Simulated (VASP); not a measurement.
# PtRh (Pt-Rh-Rh-Pt stack, 111 layers) in VASP: further runs

Runs on PtRh (Pt-Rh-Rh-Pt stack, 111 layers). Level: PBEsol. Tasks: single point.

Everything below comes from runs of VASP 6.6.1. Logs are shortened: lines on timing, memory, paths and dates and some standing lists are left out, and cuts for length are marked.

### Step 1. The cell of the first run

The cell holds a slab with vacuum, 4 atoms: a = 2.687 Å, b = 2.687 Å, c = 17.582 Å, α = 90.00°, β = 90.00°, γ = 120.00°.

### Step 2. Single point, PBEsol

Input file INCAR:

```
SYSTEM = PtRh
PREC = Accurate
ENCUT = 520
EDIFF = 1E-7
ISMEAR = 0
SIGMA = 0.1
LREAL = .FALSE.
LASPH = .TRUE.
NELM = 80
ALGO = Normal
ISIF = 2
LWAVE = .FALSE.
LCHARG = .FALSE.
LDIPOL = .TRUE.
IDIPOL = 3
DIPOL = 0.5 0.5 0.500
GGA = PS
NBANDS = 33
```

Input file KPOINTS:

```
regular mesh
0
G
  9 9 1
  0 0 0
```

Input file POSCAR:

```
PtRh
1.0
    2.6870100000      0.0000000000      0.0000000000
   -1.3435000000      2.3270200000      0.0000000000
    0.0000000000      0.0000000000     17.5817900000
Pt Rh
2 2
Direct
    0.0000000000      0.0000000000      0.3128236100
    0.0000000000      0.0000000000      0.6871763900
    0.3333333300      0.6666666700      0.4376078700
    0.6666666700      0.3333333300      0.5623921300
```

Potentials or basis: VASP PAW PBE potentials, release 64 (Pt, Rh_pv).

Launch:

```sh
$ cat potpaw_PBE.64/Pt/POTCAR potpaw_PBE.64/Rh_pv/POTCAR > POTCAR
$ mpirun -np 1 vasp_std > vasp.out
```

OUTCAR:

```text
SYSTEM = PtRh
   PREC = Accurate
   ENCUT = 520
   EDIFF = 1E-7
   ISMEAR = 0
   LREAL = .FALSE.
   LASPH = .TRUE.
   NELM = 80
   ISIF = 2
   GGA = PS

 ion  position               nearest neighbor table
   1  0.000  0.000  0.313-   3 2.69   3 2.69   3 2.69
   2  0.000  0.000  0.687-   4 2.69   4 2.69   4 2.69
   3  0.333  0.667  0.438-   1 2.69   4 2.69   4 2.69   1 2.69   4 2.69   1 2.69
   4  0.667  0.333  0.562-   2 2.69   3 2.69   3 2.69   2 2.69   3 2.69   2 2.69

  LATTYP: Found a hexagonal cell.
 ALAT       =     2.6870100000
 C/A-ratio  =     6.5432543980

  Lattice vectors:

 A1 = (   2.6870100000,   0.0000000000,   0.0000000000)
 A2 = (  -1.3435000000,   2.3270200000,   0.0000000000)
 A3 = (   0.0000000000,   0.0000000000,  17.5817900000)

Analysis of symmetry for initial positions (statically):
=====================================================================
 Subroutine PRICEL returns:
 Original cell was already a primitive cell.

 Routine SETGRP: Setting up the symmetry group for a
 hexagonal supercell.

 Subroutine GETGRP returns: Found 12 space group operations
 (whereof 12 operations were pure point group operations)
 out of a pool of 24 trial point group operations.

The static configuration has the point symmetry D_3d.

Analysis of symmetry for dynamics (positions and initial velocities):
=====================================================================
 Subroutine PRICEL returns:
 Original cell was already a primitive cell.

 Routine SETGRP: Setting up the symmetry group for a
 hexagonal supercell.

 Subroutine GETGRP returns: Found 12 space group operations
 (whereof 12 operations were pure point group operations)
 out of a pool of 24 trial point group operations.

The dynamic configuration has the point symmetry D_3d.

 Subroutine INISYM returns: Found 12 space group operations
 (whereof 12 operations are pure point group operations),
 and found     1 'primitive' translations

----------------------------------------------------------------------------------------

                                     Primitive cell

  volume of cell :     109.9341

  direct lattice vectors                    reciprocal lattice vectors
     2.687010000  0.000000000  0.000000000     0.372160878  0.214866284  0.000000000
    -1.343500000  2.327020000  0.000000000     0.000000000  0.429734166  0.000000000
     0.000000000  0.000000000 17.581790000     0.000000000  0.000000000  0.056877030

  length of vectors
     2.687010000  2.687008435 17.581790000     0.429733916  0.429734166  0.056877030

  position of ions in fractional coordinates (direct lattice)
     0.000000000  0.000000000  0.312823610
     0.000000000  0.000000000  0.687176390
     0.333333330  0.666666670  0.437607870
     0.666666670  0.333333330  0.562392130

  ion indices of the primitive-cell ions
   primitive index   ion index
                 1           1
                 2           2
                 3           3
                 4           4

----------------------------------------------------------------------------------------

 KPOINTS: regular mesh

Automatic generation of k-mesh.
 Grid dimensions read from file:
 generate k-points for:    9    9    1

 Generating k-lattice:

  Cartesian coordinates                     Fractional coordinates (reciprocal lattice)
     0.041351209  0.023874032  0.000000000     0.111111111  0.000000000  0.000000000
     0.000000000  0.047748241  0.000000000     0.000000000  0.111111111  0.000000000
     0.000000000  0.000000000  0.056877030     0.000000000  0.000000000  1.000000000

  Length of vectors
     0.047748213  0.047748241  0.056877030

  Shift w.r.t. Gamma in fractional coordinates (k-lattice)
     0.000000000  0.000000000  0.000000000

 Subroutine IBZKPT returns following result:
 ===========================================

 Found     12 irreducible k-points:

 Following reciprocal coordinates:
            Coordinates               Weight
  0.000000  0.000000  0.000000      1.000000
  0.111111  0.000000  0.000000      6.000000
  0.222222 -0.000000  0.000000      6.000000
  0.333333  0.000000  0.000000      6.000000
  0.444444 -0.000000  0.000000      6.000000
  0.111111  0.111111  0.000000      6.000000
  0.222222  0.111111  0.000000     12.000000
  0.333333  0.111111  0.000000     12.000000
  0.444444  0.111111  0.000000      6.000000
  0.222222  0.222222  0.000000      6.000000
  0.333333  0.222222  0.000000     12.000000
  0.333333  0.333333  0.000000      2.000000
   k-points           NKPTS =     12   k-points in BZ     NKDIM =     12   number of bands    NBANDS=     33
   number of dos      NEDOS =    301   number of ions     NIONS =      4
   total plane-waves  NPLWV =  56000
   dimension x,y,z NGX =    20 NGY =   20 NGZ =  140
   dimension x,y,z NGXF=    40 NGYF=   40 NGZF=  280
   ions per type =               2   2
   NGX,Y,Z   is equivalent  to a cutoff of  12.37, 12.37, 13.24 a.u.
   NGXF,Y,Z  is equivalent  to a cutoff of  24.75, 24.75, 26.48 a.u.
 SYSTEM =  PtRh
   PREC   = accura    normal or accurate (medium, high low for compatibility)
   ISTART =      0    job   : 0-new  1-cont  2-samecut
   ICHARG =      2    charge: 1-file 2-atom 10-const
   ISPIN  =      1    spin polarized calculation?
   LNONCOLLINEAR =      F non collinear calculations
   LSORBIT =      F    spin-orbit coupling
   LASPH  =      T    aspherical Exc in radial PAW
   ENCUT  =  520.0 eV  38.22 Ry    6.18 a.u.   5.00  5.00 32.69*2*pi/ulx,y,z
   NELM   =     80;   NELMIN=  2; NELMDL= -5     # of ELM steps
   EDIFF  = 0.1E-06   stopping-criterion for ELM
   LREAL  =      F    real-space projection
   EDIFFG = 0.1E-05   stopping-criterion for IOM
   NSW    =      0    number of steps for IOM
   IBRION =     -1    ionic relax: 0-MD 1-quasi-New 2-CG
   NFREE  =      0    steps in history (QN), initial steepest desc. (CG)
   ISIF   =      2    stress and relaxation
   ISYM   =      2    0-nonsym 1-usesym 2-fastsym
   POTIM  = 0.5000    time-step for ionic-motion
   TEBEG  =    0.0;   TEEND  =   0.0 temperature during run
   PSTRESS=    0.0 pullay stress
   NELECT =      50.0000    total number of electrons
   NUPDOWN=      -1.0000    fix difference up-down
   EMIN   =  10.00;   EMAX   =-10.00  energy-range for DOS
   EFERMI =   0.00;   METHOD = LEGACY
   ISMEAR =     0;   SIGMA  =   0.10  broadening in eV -4-tet -1-fermi 0-gaus
   EFERMI_NEDOS =   21; number of points for ismear=-14 and -15
   IALGO  =     38    algorithm
   IMIX   =      4    mixing-type and parameters
     AMIX     =   0.40;   BMIX     =  1.00
     AMIX_MAG =   1.60;   BMIX_MAG =  1.00
  volume/ion in A,a.u.               =      27.48       185.47
  Fermi-wavevector in a.u.,A,eV,Ry     =   1.258985  2.379137 21.565834  1.585044
  Thomas-Fermi vector in A             =   2.392568
   LORBIT       =      0    0 simple, 1 ext, 2 COOP (PROOUT), +10 PAW based schemes
   GGA     = PS    functional components
   LHFCALC =     F    Hartree Fock is set to
   AEXX    =    0.0000 exact exchange contribution
   IVDW    =     0    specifies the selected vdW correction
   LEPSILON=     F    determine dielectric tensor
   LRPA    =     F    only Hartree local field effects (RPA)
 non-spin polarized calculation
 Gauss-broadening in eV      SIGMA  =   0.10
  energy-cutoff  :      520.00
  volume of cell :      109.93
 maximum number of plane-waves:      2991
 NGX is ok and might be reduce to    20
   NGX =  9   NGY =  9   NGZ = 65

 number of electron      50.0000020 magnetization

 dipolmoment           0.000000      0.000000     -0.000000 electrons x Angstroem

 Free energy of the ion-electron system (eV)
  ---------------------------------------------------
  ext. energy  EPLUGINS =         0.00000000
  ---------------------------------------------------
  free energy    TOTEN  =       -29.05150068 eV

  energy without entropy =      -29.01859269  energy(sigma->0) =      -29.03504669

 E-fermi :   3.3440     XC(G=0):  -8.1351

 val. band max:        3.2939517676   @ k =   0.3333   0.0000   0.0000
 cond. band min:       3.3498278578   @ k =   0.4444   0.1111   0.0000
 fundamental gap:      0.0558760902
 Fermi energy:         3.3439871965

 k-point     1 :       0.0000    0.0000    0.0000
  band No.  band energies     occupation
      1     -43.6248      2.00000
      2     -43.2553      2.00000
      3     -43.0913      2.00000
      4     -43.0912      2.00000
      5     -43.0400      2.00000
      6     -43.0399      2.00000
[... 25 lines left out ...]
     32       8.6877      0.00000
     33       9.4900      0.00000

 k-point     2 :       0.1111    0.0000    0.0000
  band No.  band energies     occupation
      1     -43.6082      2.00000
      2     -43.2680      2.00000
      3     -43.1467      2.00000
      4     -43.1099      2.00000
      5     -43.1057      2.00000
      6     -43.0536      2.00000
[... 25 lines left out ...]
     32       9.0669      0.00000
     33       9.7915      0.00000

 k-point     3 :       0.2222   -0.0000    0.0000
  band No.  band energies     occupation
      1     -43.5693      2.00000
      2     -43.3679      2.00000
      3     -43.2664      2.00000
      4     -43.2176      2.00000
      5     -43.1561      2.00000
      6     -43.0888      2.00000
[... 25 lines left out ...]
     32      10.2032      0.00000
     33      10.6105      0.00000

 k-point     4 :       0.3333    0.0000    0.0000
  band No.  band energies     occupation
      1     -43.5708      2.00000
      2     -43.5397      2.00000
      3     -43.3905      2.00000
      4     -43.2455      2.00000
      5     -43.2073      2.00000
      6     -43.1294      2.00000
[... 25 lines left out ...]
     32      11.7901      0.00000
     33      12.0049      0.00000

 k-point     5 :       0.4444   -0.0000    0.0000
  band No.  band energies     occupation
      1     -43.6692      2.00000
      2     -43.6333      2.00000
      3     -43.3827      2.00000
      4     -43.2698      2.00000
      5     -43.2402      2.00000
      6     -43.1562      2.00000
[... 25 lines left out ...]
     32      10.5160      0.00000
     33      11.9586      0.00000

 k-point     6 :       0.1111    0.1111    0.0000
  band No.  band energies     occupation
      1     -43.5799      2.00000
      2     -43.3210      2.00000
      3     -43.2257      2.00000
      4     -43.2022      2.00000
      5     -43.1367      2.00000
      6     -43.0883      2.00000
[... 25 lines left out ...]
     32       9.8320      0.00000
     33      10.3505      0.00000

 k-point     7 :       0.2222    0.1111    0.0000
  band No.  band energies     occupation
      1     -43.5517      2.00000
      2     -43.4595      2.00000
      3     -43.3631      2.00000
      4     -43.2374      2.00000
      5     -43.1978      2.00000
      6     -43.1398      2.00000
[... 25 lines left out ...]
     32      11.3112      0.00000
     33      11.4013      0.00000

 k-point     8 :       0.3333    0.1111    0.0000
  band No.  band energies     occupation
      1     -43.6115      2.00000
      2     -43.5837      2.00000
      3     -43.3926      2.00000
      4     -43.2829      2.00000
      5     -43.2387      2.00000
      6     -43.1826      2.00000
[... 25 lines left out ...]
     32      11.9544      0.00000
     33      12.5540      0.00000

 k-point     9 :       0.4444    0.1111    0.0000
  band No.  band energies     occupation
      1     -43.6642      2.00000
      2     -43.6266      2.00000
      3     -43.3701      2.00000
      4     -43.3139      2.00000
      5     -43.2510      2.00000
      6     -43.2000      2.00000
[... 25 lines left out ...]
     32      10.0178      0.00000
     33      12.1944      0.00000

 k-point    10 :       0.2222    0.2222    0.0000
  band No.  band energies     occupation
      1     -43.5702      2.00000
      2     -43.5340      2.00000
      3     -43.4104      2.00000
      4     -43.2735      2.00000
      5     -43.2685      2.00000
      6     -43.2133      2.00000
[... 25 lines left out ...]
     32      12.7586      0.00000
     33      13.1182      0.00000

 k-point    11 :       0.3333    0.2222    0.0000
  band No.  band energies     occupation
      1     -43.6006      2.00000
      2     -43.5697      2.00000
      3     -43.4139      2.00000
      4     -43.3529      2.00000
      5     -43.2863      2.00000
      6     -43.2548      2.00000
[... 25 lines left out ...]
     32      10.9530      0.00000
     33      12.6157      0.00000

 k-point    12 :       0.3333    0.3333    0.0000
  band No.  band energies     occupation
      1     -43.5262      2.00000
      2     -43.5262      2.00000
      3     -43.5172      2.00000
      4     -43.4081      2.00000
      5     -43.2874      2.00000
      6     -43.2874      2.00000
[... 25 lines left out ...]
     32      10.9736      0.00000
     33      11.5062      0.00000

------------------------ aborting loop because EDIFF is reached ----------------------------------------

 vacuum level on the upper side and lower side of the slab       (xc-potential included)        -0.277        -0.277

  FORCE on cell =-STRESS in cart. coord.  units (eV):
  Direction    XX          YY          ZZ          XY          YZ          ZX
  --------------------------------------------------------------------------------------
  -------------------------------------------------------------------------------------
  Total       -1.2429601     -1.2429613      0.8542395     -0.0000027     -0.0000000      0.0000000
  in kB      -18.1148729    -18.1148897     12.4496672     -0.0000389     -0.0000000      0.0000000
  external PRESSURE =      -7.9266985 kB  Pullay stress =       0.0000000 kB

 VOLUME and BASIS-vectors are now :
 -----------------------------------------------------------------------------
  energy-cutoff  :      520.00
  volume of cell :      109.93
      direct lattice vectors                 reciprocal lattice vectors
     2.687010000  0.000000000  0.000000000     0.372160878  0.214866284  0.000000000
    -1.343500000  2.327020000  0.000000000     0.000000000  0.429734166  0.000000000
     0.000000000  0.000000000 17.581790000     0.000000000  0.000000000  0.056877030

 POSITION                                       TOTAL-FORCE (eV/Angst)
 -----------------------------------------------------------------------------------
      0.00000      0.00000      5.50000         0.000000      0.000000     -0.536215
      0.00000      0.00000     12.08179        -0.000000     -0.000000      0.536215
      0.00000      1.55135      7.69393        -0.000000      0.000000      1.200738
      1.34351      0.77567      9.88786         0.000000     -0.000000     -1.200738
 -----------------------------------------------------------------------------------
    total drift:                               -0.000000      0.000000      0.000000

  FREE ENERGIE OF THE ION-ELECTRON SYSTEM (eV)
  ---------------------------------------------------
  free  energy   TOTEN  =       -29.0515006817 eV

  energy  without entropy=      -29.0185926900  energy(sigma->0) =      -29.03504669

 vacuum level on the upper side and lower side of the slab         8.686         8.686
```

Wall time 41 s (1 thread of Intel Xeon 6975P-C (Granite Rapids), shared host); peak memory 0.23 GiB.

Results:

```yaml
Free_energy: -29.0515 eV
Largest_force: 1.201 eV/Å
Band_gap_on_the_k_mesh: zero (band 25 reaches 3.92 eV, above the bottom of band 26 at 2.27 eV)
```

Forces in eV/Å, atoms in the order of the input:
```
Pt   0.000  0.000 -0.536
Pt   0.000  0.000  0.536
Rh   0.000  0.000  1.201
Rh   0.000  0.000 -1.201
```

Levels at points of the mesh, in eV from the Fermi level:
| k point | band 22 | band 23 | band 24 | band 25 | band 26 | band 27 | band 28 | band 29 |
| --- | --- | --- | --- | --- | --- | --- | --- | --- |
| (0.00, 0.00, 0.00) | -1.19 | -1.19 | -1.17 | -1.17 | -0.50 | -0.50 | -0.44 | 0.25 |

Caveat: the PAW data sets were made with another functional, which shifts forces and pressure a little; spin-orbit coupling is left out, which moves the levels of the heavy elements.

### Step 3. Single point, PBEsol

This run uses another cell than the first one, of 57.20 Å³/atom, 2.081 times its volume.

Input file INCAR:

```
SYSTEM = PtRh
  ALGO = Normal
  DIPOL = 0.5 0.5 0.238
  EDIFF = 1E-7
  ENCUT = 520
  GGA = PS
  IDIPOL = 3
  ISIF = 2
  ISMEAR = 0
  LASPH = .TRUE.
  LCHARG = .FALSE.
  LDIPOL = .TRUE.
  LREAL = .FALSE.
  LWAVE = .FALSE.
  NBANDS = 33
  NELM = 100
  PREC = Accurate
  SIGMA = 0.1
```

Input file KPOINTS:

```
k-points
0
G
  9 9 1
  0 0 0
```

Input file POSCAR:

```
PtRh
1.0
    2.6734357958     -0.0000028722      0.0000000000
   -1.3367154105      2.3152647507      0.0000000000
    0.0000000000      0.0000000000     36.9635839278
Pt Rh
2 2
Direct
    0.0000000000      0.0000000000      0.1480380487
    0.0000000000      0.0000000000      0.3276136098
    0.3333333333      0.6666666667      0.2093867537
    0.6666666667      0.3333333333      0.2662649048
```

Potentials or basis: VASP PAW PBE potentials, release 64 (Pt, Rh_pv).

Launch:

```sh
$ cat potpaw_PBE.64/Pt/POTCAR potpaw_PBE.64/Rh_pv/POTCAR > POTCAR
$ mpirun -np 1 vasp_std > vasp.out
```

Run time: 1.7 min. Hardware: 1 thread of Intel Xeon 6975P-C (Granite Rapids), shared host; peak memory 0.35 GiB.

Results (log left out):

```yaml
Free_energy: -29.1337 eV
Largest_force: 0.004 eV/Å
Band_gap_on_the_k_mesh: zero (band 25 reaches -0.73 eV, above the bottom of band 26 at -2.28 eV)
```

Forces on the atoms (eV/Å):
```
Pt   0.000  0.000  0.004
Pt   0.000  0.000 -0.004
Rh   0.000  0.000  0.000
Rh   0.000  0.000  0.000
```

Levels at points of the mesh, in eV from the Fermi level:
```
           k point  band 23  band 24  band 25  band 26  band 27  band 28
(0.00, 0.00, 0.00)    -1.18    -1.00    -1.00    -0.49    -0.49    -0.47
```

Caveat: the PAW data sets were made with another functional, which shifts forces and pressure a little; spin-orbit coupling is left out, which moves the levels of the heavy elements.
